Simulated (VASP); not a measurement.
Write the native input for VASP 6.6.1 that does the following.

* Task: single point
* Functional: PBE
* Dispersion: D3(BJ)
* Potentials or basis: VASP PAW PBE potentials, release 64 (Al, Bi_d, H)
* Cutoff: 520 eV
* k mesh: 9 × 9 × 1
* Occupations: gaussian, width 0.02 eV
* Spin: no spin polarisation
* Dipole correction: yes
* Further INCAR settings: ALGO = Fast; EDIFF = 1e-06; NBANDS = 18

The structure of AlBiH2 lies in POSCAR:

```
AlBiH2
1.0
    4.5707521022      0.0000000000      0.0000000000
   -2.2853760511      3.9583874349      0.0000000000
    0.0000000000      0.0000000000     32.0000000000
Al Bi H
1 1 2
Direct
    0.3333333333      0.6666666667      0.5121125223
    0.6666666667      0.3333333333      0.4866787786
    0.3333333333      0.6666666667      0.5619491368
    0.6666666667      0.3333333333      0.4308220623
```

The cell was built by a generator and needn't be a form met in nature.

These files were run (other wordings do the same):

INCAR

```
SYSTEM = AlBiH2
PREC     = Accurate       ! precision mode
ENCUT    = 520            ! plane-wave cutoff, eV
EDIFF    = 1E-6           ! SCF threshold, eV
ISMEAR   = 0              ! smearing method
SIGMA    = 0.02           ! smearing width, eV
LREAL    = .False.        ! projectors in reciprocal space
LASPH    = .True.         ! aspherical terms in the spheres
NELM     = 60             ! most SCF steps
ALGO     = Fast           ! electronic algorithm
ISIF     = 2              ! what is computed and relaxed
LWAVE    = .False.        ! write WAVECAR
LCHARG   = .False.        ! write CHGCAR
LDIPOL   = .True.       
IDIPOL   = 3            
DIPOL    = 0.5 0.5 0.498
GGA      = PE             ! functional
IVDW     = 12             ! dispersion correction
NBANDS   = 18             ! bands
```

KPOINTS

```
regular mesh
0
Gamma
  9 9 1
  0 0 0
```

Potentials or basis: VASP PAW PBE potentials, release 64 (Al, Bi_d, H).

The run is started by

```bash
$ cat potpaw_PBE.64/Al/POTCAR potpaw_PBE.64/Bi_d/POTCAR potpaw_PBE.64/H/POTCAR > POTCAR
$ mpirun -np 1 vasp_std > vasp.out
```

Results of the run:

The largest force is 0.010 eV/Å, the band gap on the k mesh is 1.12 eV, direct and the dispersion energy per atom is -0.086 eV.

Caveat: spin-orbit coupling is left out, which as a rule narrows the gap of such compounds by several tenths of an eV.

Wall time 4.5 min on 1 thread of Intel(R) Xeon(R) Platinum 8488C (Sapphire Rapids) (shared host), peak memory 0.7 GiB.
